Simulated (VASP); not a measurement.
```
Sn
1.0
    0.00000     3.32689     3.32689
    3.32689     0.00000     3.32689
    3.32689     3.32689     0.00000
Sn
2
Direct
  0.00000   0.00000   0.00000
  0.25000   0.25000   0.25000
```

Level of theory: PBE GGA, VASP's PBE PAW potentials (set 64) (plane waves; VASP). Run with 520 eV cut-off, 6×6×6 Γ-centred mesh, Gaussian smearing of 0.050 eV, potentials Sn_d.

Unless said otherwise, spin-orbit coupling is left out, though it shifts the bands of the heavy elements here.

Problem. Estimate the energy per atom (σ→0), band gap (on the k-mesh) with the smallest direct gap where there is one.

Solution. 
- band gap (on the k-mesh) = none (metal, semimetal or under 0.01 eV)
- energy per atom (σ→0) = -3.830 eV/atom

The absolute energy has meaning only against runs of the same code, potentials and settings.

The compound is Sn in the diamond structure, grey tin, stable below 13 °C. It was relaxed first, which changed the volume by +8 %.
